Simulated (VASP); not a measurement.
Computed with SCAN meta-GGA, VASP's PBE PAW potentials (set 64) (plane waves; VASP 6.6.1).

VASP input:

KPOINTS:
```
K-points
0
Gamma
  5 5 5
0 0 0
```

**INCAR**
```
SIGMA  =  0.05
LCHARG  =  .False.
METAGGA  =  SCAN
NELM  =  100   ! most electronic steps
ISMEAR  =  0
ISIF  =  3   ! ions, shape and volume
NSW  =  60   ! most ionic steps
IBRION  =  2
EDIFF  =  1E-6   ! SCF stop (eV)
ENCUT  =  520
EDIFFG  =  -0.02   ! ionic stop
PREC  =  Accurate
SYSTEM  =  KMgF3
LWAVE  =  .False.
LMIXTAU  =  .True.
LASPH  =  .True.   ! aspherical one-centre terms
ALGO  =  Normal
LREAL  =  .False.   ! projection in real space or not
```

POSCAR:
```
KMgF3
1
    3.9900000000     0.0000000000     0.0000000000
    0.0000000000     3.9900000000     0.0000000000
    0.0000000000     0.0000000000     3.9900000000
K Mg F
1 1 3
Direct
  0.0000000000   0.0000000000   0.0000000000
  0.5000000000   0.5000000000   0.5000000000
  0.5000000000   0.0000000000   0.5000000000
  0.0000000000   0.5000000000   0.5000000000
  0.5000000000   0.5000000000   0.0000000000
```

POTCAR, in this order: K_sv Mg F (PBE.64 set). Program: vasp_std.

Output of the run:

OSZICAR:
```
       N       E                     dE             d eps       ncg     rms          rms(c)
DAV:   1     0.220882136849E+03    0.22088E+03   -0.18383E+04   400   0.160E+03
DAV:   2    -0.417935220267E+02   -0.26268E+03   -0.25715E+03   524   0.409E+02
DAV:   3    -0.522552319335E+02   -0.10462E+02   -0.10433E+02   484   0.779E+01
DAV:   4    -0.527322903160E+02   -0.47706E+00   -0.47531E+00   676   0.130E+01
DAV:   5    -0.527343828283E+02   -0.20925E-02   -0.20924E-02   476   0.887E-01    0.827E+00
DAV:   6    -0.432173032315E+02    0.95171E+01   -0.45850E+00   508   0.188E+01    0.288E+00
DAV:   7    -0.416627722545E+02    0.15545E+01   -0.25848E+00   460   0.179E+01    0.245E+00
DAV:   8    -0.418834844008E+02   -0.22071E+00   -0.42771E-01   428   0.837E+00    0.157E+00
DAV:   9    -0.407439262179E+02    0.11396E+01   -0.87048E-01   400   0.777E+00    0.183E+00
DAV:  10    -0.420982340804E+02   -0.13543E+01   -0.11298E+00   412   0.841E+00    0.656E-01
DAV:  11    -0.417438561358E+02    0.35438E+00   -0.71153E-02   400   0.322E+00    0.432E-01
DAV:  12    -0.417491258386E+02   -0.52697E-02   -0.27845E-03   508   0.481E-01    0.324E-01
DAV:  13    -0.417528280686E+02   -0.37022E-02   -0.19658E-02   404   0.190E+00    0.150E-01
DAV:  14    -0.417557240346E+02   -0.28960E-02   -0.91749E-03   400   0.117E+00    0.481E-02
DAV:  15    -0.417583620790E+02   -0.26380E-02   -0.11131E-03   424   0.438E-01    0.600E-02
DAV:  16    -0.417582851913E+02    0.76888E-04   -0.10594E-04   556   0.110E-01    0.667E-02
DAV:  17    -0.417582611879E+02    0.24003E-04   -0.84125E-05   444   0.119E-01    0.447E-02
DAV:  18    -0.417583660175E+02   -0.10483E-03   -0.23156E-04   456   0.148E-01    0.101E-02
DAV:  19    -0.417583742367E+02   -0.82192E-05   -0.11346E-05   488   0.466E-02    0.611E-03
DAV:  20    -0.417583728481E+02    0.13886E-05   -0.15248E-06   304   0.139E-02    0.392E-03
DAV:  21    -0.417583743961E+02   -0.15479E-05   -0.49423E-07   292   0.930E-03    0.789E-04
DAV:  22    -0.417583749122E+02   -0.51611E-06   -0.26144E-07   304   0.738E-03
   1 F= -.41758375E+02 E0= -.41758375E+02  d E =-.417584E+02
       N       E                     dE             d eps       ncg     rms          rms(c)
DAV:   1    -0.419251401786E+02   -0.16677E+00   -0.33387E+00   420   0.184E+01    0.304E+00
DAV:   2    -0.417719279382E+02    0.15321E+00   -0.58801E-01   412   0.641E+00    0.663E-01
DAV:   3    -0.417558105330E+02    0.16117E-01   -0.30130E-02   484   0.186E+00    0.274E-01
DAV:   4    -0.417490199923E+02    0.67905E-02   -0.19833E-02   456   0.166E+00    0.134E-01
DAV:   5    -0.417472881429E+02    0.17318E-02   -0.16425E-02   408   0.160E+00    0.918E-02
DAV:   6    -0.417573993053E+02   -0.10111E-01   -0.15826E-02   404   0.157E+00    0.487E-02
DAV:   7    -0.417672669745E+02   -0.98677E-02   -0.32517E-03   408   0.743E-01    0.142E-02
DAV:   8    -0.417673958456E+02   -0.12887E-03   -0.54370E-05   640   0.552E-02    0.107E-02
DAV:   9    -0.417671861772E+02    0.20967E-03   -0.17614E-05   424   0.471E-02    0.264E-02
DAV:  10    -0.417680464709E+02   -0.86029E-03   -0.24029E-04   420   0.214E-01    0.428E-03
DAV:  11    -0.417680488032E+02   -0.23323E-05   -0.29821E-06   428   0.202E-02    0.140E-03
DAV:  12    -0.417680488322E+02   -0.28947E-07   -0.10344E-07   300   0.375E-03
   2 F= -.41768049E+02 E0= -.41768049E+02  d E =-.967392E-02
```

**OUTCAR**
```
------------------------ aborting loop because EDIFF is reached ----------------------------------------
  FORCE on cell =-STRESS in cart. coord.  units (eV):
  Direction    XX          YY          ZZ          XY          YZ          ZX
  --------------------------------------------------------------------------------------
  Total       -0.0623713     -0.0623713     -0.0623713     -0.0000000     -0.0000000     -0.0000000
  in kB       -1.6095086     -1.6095086     -1.6095086     -0.0000000     -0.0000000     -0.0000000
  external PRESSURE =      -1.6095086 kB  Pullay stress =       0.0000000 kB
  volume of cell :       62.09
      direct lattice vectors                 reciprocal lattice vectors
     3.959745345  0.000000000  0.000000000     0.252541493 -0.000000000  0.000000000
     0.000000000  3.959745345  0.000000000     0.000000000  0.252541493 -0.000000000
    -0.000000000  0.000000000  3.959745345    -0.000000000 -0.000000000  0.252541493
 POSITION                                       TOTAL-FORCE (eV/Angst)
 -----------------------------------------------------------------------------------
      0.00000      0.00000      0.00000        -0.000000     -0.000000      0.000000
      1.97987      1.97987      1.97987        -0.000000     -0.000000      0.000000
      1.97987      0.00000      1.97987        -0.000000      0.000000      0.000000
      0.00000      1.97987      1.97987         0.000000      0.000000      0.000000
      1.97987      1.97987      0.00000        -0.000000     -0.000000      0.000000
 -----------------------------------------------------------------------------------
    total drift:                                0.000000      0.000000     -0.000000
  FREE ENERGIE OF THE ION-ELECTRON SYSTEM (eV)
  ---------------------------------------------------
  free  energy   TOTEN  =       -41.7680488322 eV

  energy  without entropy=      -41.7680488322  energy(sigma->0) =      -41.76804883

 reached required accuracy - stopping structural energy minimisation
```
(Selected blocks of OUTCAR.)

CONTCAR:
```
KMgF3
   1.00000000000000
     3.9597453452613438    0.0000000000000000    0.0000000000000000
     0.0000000000000000    3.9597453452613438    0.0000000000000000
    -0.0000000000000000    0.0000000000000000    3.9597453452613438
  K               Mg              F
     1     1     3
Direct
     0.0000000000000000    0.0000000000000000    0.0000000000000000
     0.5000000000000000    0.5000000000000000    0.5000000000000000
     0.5000000000000000    0.0000000000000000    0.5000000000000000
     0.0000000000000000    0.5000000000000000    0.5000000000000000
     0.5000000000000000    0.5000000000000000    0.0000000000000000
```

Energy and stress use the plane-wave basis of the starting cell.

The compound is KMgF3 in the cubic perovskite structure. This run relaxes it. Symmetry was kept, so distortions that lower it aren't found. The start is an ideal cubic cell with a guessed edge of 3.99 Å.
